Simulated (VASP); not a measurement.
Here is a VASP 6.6.1 calculation.

INCAR

```
SYSTEM = TePtCSeO
ALGO = Fast
DIPOL = 0.5 0.5 0.353
EDIFF = 1E-7
ENCUT = 520
GGA = PE
IDIPOL = 3
ISIF = 2
ISMEAR = 0
IVDW = 12
LASPH = .True.
LCHARG = .False.
LDIPOL = .True.
LREAL = .False.
LWAVE = .False.
NBANDS = 24
NELM = 100
PREC = Accurate
SIGMA = 0.05
```

File KPOINTS:

```
k-points
0
Gamma
  9 9 1
  0 0 0
```

POSCAR

```
TePtCSeO
1.0
    3.8468048612      0.0000000000      0.0000000000
   -1.9234024306      3.3314307332      0.0000000000
    0.0000000000      0.0000000000     21.2824599804
Pt Se Te O C
1 1 1 1 1
Direct
    0.0000000000      0.0000000000      0.2550918819
    0.3333333333      0.6666666667      0.3163384302
    0.6666666667      0.3333333333      0.1879481979
    0.5000000000      1.3333333333      0.4760943984
    0.5000000000      1.3333333333      0.5301295053
```

Potentials or basis: VASP PAW PBE potentials, release 64 (Pt, Se, Te, O, C).

The run is started by

```sh
$ cat potpaw_PBE.64/Pt/POTCAR potpaw_PBE.64/Se/POTCAR potpaw_PBE.64/Te/POTCAR potpaw_PBE.64/O/POTCAR potpaw_PBE.64/C/POTCAR > POTCAR
$ mpirun -np 1 vasp_std > vasp.out
```

Question: Predict the dispersion energy per atom.

Answer: -0.220 eV.

Question: Predict the largest force.

Answer: 0.728 eV/Å.

Question: What does it give for the band gap on the k mesh?

Answer: 0.96 eV, indirect (least direct gap 1.28 eV).

Forces in eV/Å, atoms in the order of the input:
```
Pt   0.005 -0.001 -0.003
Se  -0.009  0.005  0.003
Te  -0.002  0.001  0.031
O    0.008 -0.006  0.697
C   -0.001  0.001 -0.728
```

Caveat: the standard files for N, O and F lose accuracy on very short bonds; spin-orbit coupling is left out, which moves the levels of the heavy elements.

Cost: the PBE+D3(BJ) single point behind this (5 atoms in its input) took 7.9 min (wall time) on one MPI rank of Intel Xeon Platinum 8488C (Sapphire Rapids). The host was shared with other jobs.
